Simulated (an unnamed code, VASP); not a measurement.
# Cross-check of TiO2 between VASP and the unnamed code

Wanted: the spread between two codes on one cell, functional and k mesh. Of the first pair: The cell is taken from a series of runs on this material, whose earlier steps may have relaxed, scaled, displaced or heated it; both programs get it as it stands.

Method: plane waves, with VASP 6.6.1 beside it; PBE, in the unnamed code.

**1. Set-up**

The cell holds 3 atoms: 1 Ti and 2 O. Cell: a = 3.020 Å, b = 3.020 Å, c = 20.000 Å, α = 90.0°, β = 90.0°, γ = 120.0°. Vacuum lies along c.

**2. VASP: single point, PBE, pair 1**

With cell and atoms fixed, the geometry can't cause a difference; cores, projectors, grids and the points listed under the comparison can.

Lines of VASP's logs that name or quote its potential files are left out.

Input file INCAR:

```
SYSTEM = TiO2
PREC = Accurate
ENCUT = 520
EDIFF = 1E-06
NELM = 120
ISMEAR = 0
SIGMA = 0.1
LREAL = .FALSE.
ALGO = Normal
GGA = PE
NBANDS = 18
LASPH = .TRUE.
LORBIT = 11
LWAVE = .FALSE.
LCHARG = .FALSE.
ISIF = 2
LDIPOL = .TRUE.
IDIPOL = 3
DIPOL = 0.5 0.5 0.5
LVHAR = .TRUE.
GGA_COMPAT = .FALSE.
EFERMI = MIDGAP
NELMDL = -8
KPAR = 2
```

Input file POSCAR:

```
TiO2
1.0
    3.0200000000      0.0000000000      0.0000000000
   -1.5100000000      2.6154000000      0.0000000000
    0.0000000000      0.0000000000     20.0000000000
Ti O
1 2
Direct
    0.3333330000      0.6666670000      0.5000000000
    0.6666663333      0.3333336667      0.5612500000
    0.6666663333      0.3333336667      0.4387500000
```

Input file KPOINTS:

```
Automatic mesh
0
Gamma
9 9 1
0 0 0
```

PAW data sets: Ti_sv and O (PBE family, release 64).

Launch:

```
> mpirun -np 2 vasp_std
```

Numbers of over 12 decimals in the logs are rounded to 6 here.

Log:

```text
[banner, memory and clock lines left out]
running    2 mpi-ranks, on    1 nodes
 distrk:  each k-point on    1 cores,    2 groups
 distr:  one band on    1 cores,    1 groups

 POSCAR found type information on POSCAR TiO
 POSCAR found :  2 types and       3 ions
 LDA part: xc-table for (Slater+PW92), standard interpolation
 POSCAR, INCAR and KPOINTS ok, starting setup
 FFT: planning ... GRIDC
 FFT: planning ... GRID_SOFT
 FFT: planning ... GRID
 WAVECAR not read
 entering main loop
       N       E                     dE             d eps       ncg     rms          rms(c)
DAV:   1     0.224879955923E+03    0.22488E+03   -0.12316E+04   512   0.114E+03
DAV:   2     0.954448843866E+00   -0.22393E+03   -0.21712E+03   590   0.315E+02
DAV:   3    -0.321838910212E+02   -0.33138E+02   -0.32973E+02   660   0.120E+02
DAV:   4    -0.335401494866E+02   -0.13563E+01   -0.13520E+01   620   0.219E+01
DAV:   5    -0.336235954983E+02   -0.83446E-01   -0.83428E-01   630   0.437E+00
DAV:   6    -0.336246353951E+02   -0.10399E-02   -0.10399E-02   606   0.582E-01
DAV:   7    -0.336246773950E+02   -0.42000E-04   -0.42000E-04   672   0.890E-02
DAV:   8    -0.336246776416E+02   -0.24653E-06   -0.24656E-06   542   0.854E-03    0.188E+01
DAV:   9    -0.289870561953E+02    0.46376E+01   -0.84114E+01   550   0.742E+01    0.257E+01
DAV:  10    -0.264893196051E+02    0.24977E+01   -0.95377E+01   538   0.652E+01    0.922E+00
DAV:  11    -0.255071869846E+02    0.98213E+00   -0.21950E+00   452   0.131E+01    0.665E+00
DAV:  12    -0.246691862307E+02    0.83800E+00   -0.43618E+00   566   0.180E+01    0.278E+00
DAV:  13    -0.246975957632E+02   -0.28410E-01   -0.11490E+00   604   0.871E+00    0.236E+00
DAV:  14    -0.246884850226E+02    0.91107E-02   -0.12771E+00   512   0.944E+00    0.232E+00
[...]
DAV:  21    -0.246181213114E+02   -0.31987E-04   -0.33803E-06   502   0.160E-02    0.212E-03
DAV:  22    -0.246181624893E+02   -0.41178E-04   -0.91522E-06   456   0.268E-02    0.116E-02
DAV:  23    -0.246181720210E+02   -0.95317E-05   -0.16116E-06   424   0.940E-03    0.983E-03
DAV:  24    -0.246181736573E+02   -0.16363E-05   -0.41045E-06   374   0.175E-02    0.215E-03
DAV:  25    -0.246181757049E+02   -0.20476E-05   -0.10292E-06   274   0.852E-03    0.175E-03
DAV:  26    -0.246181776977E+02   -0.19928E-05   -0.21443E-07   310   0.413E-03    0.820E-04
DAV:  27    -0.246181787797E+02   -0.10820E-05   -0.87015E-08   278   0.165E-03    0.259E-04
DAV:  28    -0.246181793456E+02   -0.56589E-06   -0.34733E-08   274   0.827E-04
   1 F= -.24618179E+02 E0= -.24618179E+02  d E =-.454939E-16
```

From OUTCAR (step 2):

```text
ion  position               nearest neighbor table
   1  0.333  0.667  0.500-   2 2.13   3 2.13   2 2.13   3 2.13   2 2.13   3 2.13
   2  0.667  0.333  0.561-   1 2.13   1 2.13   1 2.13
   3  0.667  0.333  0.439-   1 2.13   1 2.13   1 2.13

  LATTYP: Found a hexagonal cell.
 ALAT       =     3.0200000000
 C/A-ratio  =     6.6225165563

 Subroutine GETGRP returns: Found 12 space group operations
 (whereof 12 operations were pure point group operations)

The static configuration has the point symmetry D_3h.

 Found     12 irreducible k-points:

   k-points           NKPTS =     12   k-points in BZ     NKDIM =     12   number of bands    NBANDS=     18

   dimension x,y,z NGX =    24 NGY =   24 NGZ =  150
   dimension x,y,z NGXF=    48 NGYF=   48 NGZF=  300

   ENCUT  =  520.0 eV  38.22 Ry    6.18 a.u.   5.62  5.62 37.19*2*pi/ulx,y,z

   NELECT =      24.0000    total number of electrons

 k-points in reciprocal lattice and weights: Automatic mesh
   0.00000000  0.00000000  0.00000000       0.012
   0.11111111  0.00000000  0.00000000       0.074
   0.22222222 -0.00000000  0.00000000       0.074
   0.33333333  0.00000000  0.00000000       0.074
   0.44444444 -0.00000000  0.00000000       0.074
   0.11111111  0.11111111  0.00000000       0.074
   0.22222222  0.11111111  0.00000000       0.148
   0.33333333  0.11111111  0.00000000       0.148
   0.44444444  0.11111111  0.00000000       0.074
   0.22222222  0.22222222  0.00000000       0.074
   0.33333333  0.22222222  0.00000000       0.148
   0.33333333  0.33333333  0.00000000       0.025

 dipolmoment           0.000000      0.000000      0.000000 electrons x Angstroem

 average (electrostatic) potential at core
       1 -87.2803       2 -79.9288       3 -79.9288

 E-fermi :  -5.4880

 k-point     1 :       0.0000    0.0000    0.0000
  band No.  band energies     occupation
    ...
      8      -8.2023      2.00000
      9      -8.2022      2.00000
     10      -7.1822      2.00000
     11      -7.1822      2.00000
     12      -6.2082      2.00000
     13      -3.4601      0.00000
     14      -2.6282      0.00000
     15      -2.6282      0.00000
     16      -2.5057      0.00000
     17      -2.5057      0.00000
    ...

 k-point     2 :       0.1111    0.0000    0.0000
  band No.  band energies     occupation
    ...
      8      -8.4717      2.00000
      9      -8.0911      2.00000
     10      -7.4372      2.00000
     11      -7.3315      2.00000
     12      -6.1146      2.00000
     13      -3.7773      0.00000
     14      -2.6625      0.00000
     15      -2.5847      0.00000
     16      -2.5094      0.00000
     17      -2.3448      0.00000
    ...

 k-point     3 :       0.2222   -0.0000    0.0000
  band No.  band energies     occupation
    ...
      8      -8.8730      2.00000
      9      -7.9419      2.00000
     10      -7.8073      2.00000
     11      -7.6691      2.00000
     12      -6.0961      2.00000
     13      -4.3575      0.00000
     14      -2.7326      0.00000
     15      -2.5488      0.00000
     16      -2.3957      0.00000
     17      -1.9817      0.00000
    ...

  Total       -5.0820469     -5.0820596     -6.4193319      0.0000000      0.0000000      0.0000000
  in kB      -51.5435337    -51.5436630    -65.1066509      0.0000000      0.0000000      0.0000000
  external PRESSURE =     -56.0646159 kB  Pullay stress =       0.0000000 kB

  energy-cutoff  :      520.00
  volume of cell :      157.97
      direct lattice vectors                 reciprocal lattice vectors
     3.020000000  0.000000000  0.000000000     0.331125828  0.191175346  0.000000000
    -1.510000000  2.615400000  0.000000000     0.000000000  0.382350692  0.000000000
     0.000000000  0.000000000 20.000000000     0.000000000  0.000000000  0.050000000

 POSITION                                       TOTAL-FORCE (eV/Angst)
 -----------------------------------------------------------------------------------
     -0.00000      1.74360     10.00000         0.000000     -0.000000      0.000000
      1.51000      0.87180     11.22500        -0.000000     -0.000000     -2.599427
      1.51000      0.87180      8.77500        -0.000000      0.000000      2.599427
 -----------------------------------------------------------------------------------
    total drift:                                0.006151     -0.003664      0.000000

  FREE ENERGIE OF THE ION-ELECTRON SYSTEM (eV)
  ---------------------------------------------------
  free  energy   TOTEN  =       -24.6181793456 eV

  energy  without entropy=      -24.6181793456  energy(sigma->0) =      -24.61817935

 vacuum level on the upper side and lower side of the slab         2.722         2.722

 total charge
# of ion       s       p       d       tot
------------------------------------------
    1        2.178   6.173   1.681  10.032
    2        1.583   3.314   0.000   4.897
    3        1.583   3.314   0.000   4.897
--------------------------------------------------
tot          5.344  12.802   1.681  19.827

[... 3 further parts left out ...]
```

This run has no spin polarisation, so a moment on Ti, if there is one, isn't seen.

**3. The unnamed code: single point, PBE, pair 1**

The unnamed code runs on its PAW soft_1 files.

The same cell, functional, mesh and smearing now go to the unnamed code, which takes its cutoff from its data sets.

Input file input.yaml:

```yaml
crystal:
  lattice:
    - [3.02, 0.0, 0.0]
    - [-1.51, 2.6154, 0.0]
    - [0.0, 0.0, 20.0]
  atoms:
    - { symbol: Ti, position: [0.333333, 0.666667, 0.5] }
    - { symbol: O, position: [0.666667, 0.333333, 0.56125] }
    - { symbol: O, position: [0.666667, 0.333333, 0.43875] }
  periodic: [true, true, false]
kpoints:
  mp_grid: { grid: [9, 9, 1] }
hamiltonian:
  xc: pbe
  pseudopotentials: { kind: paw, paw: { folder: soft_1 } }
scf:
  occupations: { method: gaussian, width: 0.1 }
output:
  forces: true
  stress: true
  eigenvalues: true
```

Launch:

```
> dft run input.yaml --threads 4 --pin off --max-ram 16384MiB --backend cpu --events-out ev --progress --plain --runs-dir out
```

Log:

```text
Warning: crystal.periodic: the lattice vector that does not repeat stood 0.000° off the slab's normal, 20.000 Å along it as the deck builds it. The run solves the slab on a vector along the normal, 28.700 Å long, with every atom where it was (on the deck's vector they left 17.55 Å outside them, and the widest stretch free of ions among them is 1.23 Å). A fractional position that the run reports is one of the run's ce [...]
Warning: the atoms were moved onto the symmetric positions of the space group found under crystal.symmetry.tolerance 1.0e-5 (fractional; no operation is sought that the atoms, as they stand in a round, miss by more than twice it, and no atom is moved by as much as it), and the run uses the moved positions. Before a round's move an operation carried an atom to 4.03e-6 Å from where it should land, the largest such dist [...]
crystal.periodic: the lattice vector that does not repeat stood 0.000° off the slab's normal, 20.000 Å along it as the deck builds it. The run solves the slab on a vector along the normal, 28.700 Å long, with every atom where it was (on the deck's vector they left 17.55 Å outside them, and the widest stretch free of ions among them is 1.23 Å). A fractional position that the run reports is one of the run's cell, which [...]
Engine: dft, aarch64-unknown-linux-gnu
Pseudopotentials: kind: paw
Pseudopotential: Ti, paw, valence charge 12, recommended cutoff 420 eV (normal), soft_1/Ti.paw
Pseudopotential: O, paw, valence charge 6, recommended cutoff 420 eV (normal), soft_1/O.paw
Functional definition: PBE
  parameter kappa = 0.804
  parameter beta = 0.066725
  exchange = pbe_x(kappa = kappa, mu = beta*pi^2/3)
  correlation = pbe_c(beta = beta)
Crystal: 3 atoms, lattice volume = 226.687 Å³
Basis set: ecut = 420 eV, 4367 PW (Γ), exchange–correlation on 48×48×384 points (8 copies of the dense FFT grid, shifted against one another)
Bands: 16, of which v1, the nominal top of the filled ones, is band 12 counted from 1 (11 counted from 0)
Symmetry: 12 space group operations
Space group: P-6m2 (ITA 187), of the structure as read, at distance tolerance 6.1e-5 Å
k-points: 12 of 81 (time reversal used)
Non-local potential: Ti, projectors of the file, l = 0: 3, l = 1: 2, l = 2: 3, l = 3: 1
Non-local potential: O, projectors of the file, l = 0: 2, l = 1: 2, l = 2: 1
PAW form: soft (Blöchl's): semilocal exchange-correlation on the pseudo side does not see the compensation charge
PAW one-centre angular grid: Ti, 590 points (default); XC on 64 Gauss nodes
PAW one-centre angular grid: O, 110 points (default); XC on 64 Gauss nodes
Initial density: superposition of atomic densities (neutral atoms: chi_scale 0, normalization atom)
Initial wavefunctions: pseudopotential atomic-orbital guess
Functional: x = pbe(κ = 0.804, μ = 0.219515), c = pbe(β = 0.066725)
SCF iter   1: F=—  HF=-3640.827667 eV  |F-HF|=—  |Δ(HF+E_count)|=         —  Δρ=8.88e-2  dr2=2.27e1  ethr=3.10e-3  ⟨swp⟩=9.9  Hψ=1451  notcnv=0
preconditioner: auto → none  [insulator: Δε(μ)=4.704 eV  Ē_g=11.799 eV  σ=0.100 eV  W_gap=1.00  n_scr=16 (ndim 8)  ℏωp=9.9 eV  f_vac=0.794  D(μ)=0.00/eV (n_scr^D=0)  ε∞_Penn≈1.7]
SCF iter   2: F=—  HF=-3664.041773 eV  |F-HF|=—  |Δ(HF+E_count)|=    2.32e1  Δρ=3.53e-1  dr2=3.96e2  ethr=3.10e-3  ⟨swp⟩=7.3  Hψ=900  notcnv=0  recentre
preconditioner: auto → LDOS  [insulator: Δε(μ)=0.204 eV  Ē_g=7.627 eV  σ=0.100 eV  W_gap=0.79  n_scr=16 (ndim 8)  ℏωp=9.9 eV  f_vac=0.803  D(μ)=0.68/eV (n_scr^D=6)  ε∞_Penn≈2.7  β→1.0]
SCF iter   3: F=—  HF=-3638.659512 eV  |F-HF|=—  |Δ(HF+E_count)|=    2.54e1  Δρ=6.23e-2  dr2=1.23e1  ethr=3.10e-3  ⟨swp⟩=5.2  Hψ=754  notcnv=0  defer=2
SCF iter   4: F=—  HF=-3636.881798 eV  |F-HF|=—  |Δ(HF+E_count)|=    1.78e0  Δρ=2.89e-2  dr2=2.73e0  ethr=3.10e-3  ⟨swp⟩=3.8  Hψ=552  notcnv=0
SCF iter   5: F=—  HF=-3636.421057 eV  |F-HF|=—  |Δ(HF+E_count)|=   4.61e-1  Δρ=3.42e-3  dr2=2.14e-2  ethr=3.10e-3  ⟨swp⟩=3.1  Hψ=481  notcnv=0
SCF iter   6: F=—  HF=-3636.420758 eV  |F-HF|=—  |Δ(HF+E_count)|=   2.99e-4  Δρ=3.26e-3  dr2=3.70e-2  ethr=8.92e-5  ⟨swp⟩=2.8  Hψ=383  notcnv=0
SCF iter   7: F=—  HF=-3636.417061 eV  |F-HF|=—  |Δ(HF+E_count)|=   3.70e-3  Δρ=1.82e-3  dr2=1.08e-2  ethr=8.92e-5  ⟨swp⟩=1.8  Hψ=204  notcnv=0
SCF iter   8: F=—  HF=-3636.416072 eV  |F-HF|=—  |Δ(HF+E_count)|=   9.89e-4  Δρ=6.67e-4  dr2=1.35e-3  ethr=4.48e-5  ⟨swp⟩=2.1  Hψ=261  notcnv=0
SCF iter   9: F=—  HF=-3636.415994 eV  |F-HF|=—  |Δ(HF+E_count)|=   7.83e-5  Δρ=1.61e-4  dr2=1.04e-4  ethr=5.61e-6  ⟨swp⟩=2.4  Hψ=347  notcnv=0
SCF iter  10: F=—  HF=-3636.415980 eV  |F-HF|=—  |Δ(HF+E_count)|=   1.40e-5  Δρ=2.87e-5  dr2=6.61e-7  ethr=4.33e-7  ⟨swp⟩=2.6  Hψ=263  notcnv=0
SCF iter  11: F=—  HF=-3636.416084 eV  |F-HF|=—  |Δ(HF+E_count)|=   1.04e-4  Δρ=1.32e-5  dr2=4.47e-7  ethr=4.17e-10  ⟨swp⟩=13.0  Hψ=1458  notcnv=0
SCF iter  12: F=-3636.416084 eV  HF=-3636.416084 eV  |F-HF|=1.19e-9  |Δ(HF+E_count)|=   5.23e-8  Δρ=2.07e-6  dr2=4.85e-9  ethr=4.17e-10  ⟨swp⟩=4.9  Hψ=881  notcnv=0
SCF 1 converged in 12 iterations: F = -3636.416084 eV  dr2 = 4.85e-9
  greatest PAW one-centre occupation: 0.999 electrons in one spin orbital (limit 2), on the Ti atom at site 0 (counted from 0), in its partial waves of l = 0
SCF converged after 12 iterations
Free energy (F): -3636.416084 eV
Harris-Foulkes:  -3636.416084 eV  (|F-HF|=1.19e-9)
Internal energy: -3636.416084 eV  (E = F + TS)
E sigma→0 (E₀):  -3636.416084 eV
Fermi energy:    -8.192060 eV
--- Per-component energies (eV) ---
  E_band       = -612.286354
  E_kinetic    = 604.695239
  E_local      = -41514.938874  (includes V_loc(G=0)·N_el)
  E_nonlocal   = 160.774682
  E_hartree    = 20357.570655
  E_xc         = -257.183850
  E_vxc        = -325.127860  (∫ρ·V_xc dr)
  E_paw        = -1362.389299  (= ΣΔE_a)
  E_vpaw       = -252.831799  (= ΣTr[D̂ρ^β])
  E_aug_tail   = 0.001375  (compensation charges beyond the density's cutoff)
  E_ewald      = 18375.053988
  E_smearing   = -0.000000  (= −TS)
  E_closure    = -0.000000  (closes the sum)
  Σ components = -3636.416084   (vs F -3636.416084, Δ=0.00e0)
--- Forces (eV/Å), atoms counted from 1 ---
  atom   1  Ti     0.00000000    -0.00000000    -0.00000000
  atom   2  O      0.00000000    -0.00000000    -2.65298987
  atom   3  O      0.00000000    -0.00000000     2.65298987
  max |Σ_I F_I| component: 6.43e-16 eV/Å
--- 2D stress c σ (N/m, compression-positive) ---
      -10.563981       0.000000       0.000000
       -0.000000     -10.563981      -0.000000
        0.000000       0.000000       0.000000
  P = ½ c Tr σ = -10.5640 N/m
--- Band table (eV; the first three rows and the last of 12) ---
  k-point 0: bands = [... 8 lower, -10.9071, -9.8855, -9.8855, -8.9187, -6.1575, -5.3200, -5.3200, -5.1951]
  k-point 1: bands = [... 8 lower, -10.7958, -10.1414, -10.0353, -8.8261, -6.4751, -5.3535, -5.2740, -5.2005]
  k-point 2: bands = [... 8 lower, -10.6475, -10.5121, -10.3739, -8.8099, -7.0549, -5.4219, -5.2373, -5.0866]
  k-point 11: bands = [... 8 lower, -11.3369, -11.2530, -10.2108, -9.1895, -7.4691, -6.1140, -4.7397, -4.6956]
```

It took 2.9 s on 4 threads of Arm Neoverse N1, shared host; peak memory 0.44 GiB.

In the SCF lines HF is the Harris–Foulkes energy and dr2 the Hartree energy of the density residual, in eV; the loop may stop once dr2 is under the threshold and the program's other checks hold. Hψ counts applications of the Hamiltonian.

**4. Side by side**

Known differences besides the potentials themselves: the unnamed code cuts the interaction across the vacuum, VASP repeats the sheet with a dipole correction (LDIPOL); the cutoff is 420 eV in the unnamed code and 520 eV in VASP. Total energies have different zeros and are not compared.

Both answers:

| quantity | unnamed code | VASP | difference |
| --- | --- | --- | --- |
| gap on the k mesh (eV) | 1.165 | 1.146 | +0.018 |

Forces (eV/Å; atoms numbered as in POSCAR):

| atom | unnamed code x, y, z | VASP x, y, z |
| --- | --- | --- |
| Ti1 | 0.000, 0.000, 0.000 | 0.000, 0.000, 0.000 |
| O2 | 0.000, 0.000, -2.653 | 0.000, 0.000, -2.599 |
| O3 | 0.000, 0.000, 2.653 | 0.000, 0.000, 2.599 |

The forces differ by 25 meV/Å r.m.s., which is 2.1 % of the r.m.s. force of 1.225 eV/Å (both taken over all components). A gap on the mesh is an upper bound, since the band edges may lie between its points. Where the cell holds vacuum, a pressure given here is an average over it and none of the material.

**5. The unnamed code: relaxation, PBE**

The two programs are compared at the cell with which this relaxation starts, whose forces are those of its first step.

The structure compared here is the start of the unnamed-code relaxation; VASP solves that cell, so the two are compared at the walk's first step.

input.yaml, the sections that differ from step 3:

```yaml
crystal:
  lattice:
    - [2.852833858, 0.0, 0.0]
    - [-1.426416929, 2.4706265939, 0.0]
    - [0.0, 0.0, 28.7]
  atoms:
    - { symbol: Ti, position: [0.3333333333, 0.6666666667, 0.3484320557] }
    - { symbol: O, position: [0.6666666667, 0.3333333333, 0.3876806237] }
    - { symbol: O, position: [0.6666666667, 0.3333333333, 0.3091834878] }
  periodic: [true, true, false]
kpoints:
  mp_grid: { grid: [12, 12, 1] }
scf:
  occupations: { method: gaussian, width: 0.02 }
relax:
  adjacent_minimum: "off"
  f_tol: 0.001
  max_steps: 60
# hamiltonian, output: as in step 3
```

Log:

```text
[...]
--- Relaxed structure (3 steps of the walk, 3 accepted, 0 SCFs on fresh bases) ---
  F+E_penalty+E_count = -3636.95671749 eV   max|allowed force component| = 1.962e-5 eV/Å
  cell:  # Å, volume = 202.2858 Å³
    - [2.852834, 0.0, 0.0]
    - [-1.426417, 2.470627, 0.0]
    - [0.0, 0.0, 28.7]
  atoms:
    - { symbol: Ti, position: [0.333333, 0.666667, 0.348432] }
    - { symbol: O, position: [0.666667, 0.333333, 0.387818] }
    - { symbol: O, position: [0.666667, 0.333333, 0.309046] }
[key lines of the parts left out:]
SCF converged after 4 iterations
Free energy (F): -3636.956717 eV
Fermi energy:    -7.977701 eV
P = ½ c Tr σ = 2.5848 N/m
```

It took 9.6 s on 4 threads of Arm Neoverse N1, shared host; peak memory 0.46 GiB.

(Continued in part 2 of 2.)

[Lines on the potential files, build, host, timing and source positions are cut from VASP's logs without a mark.]

[Logs are printed without paths, hosts, clocks, repeated set-up lines and the standing remarks that a program may print on its own settings, such as how far it seeks lower states.]

[Hosts, paths, dates, database ids (printed as entryN), source tags and the programs' standing remarks are cut or masked in the printed files.]

[VASP runs that did not converge can be left out without a line of their own.]
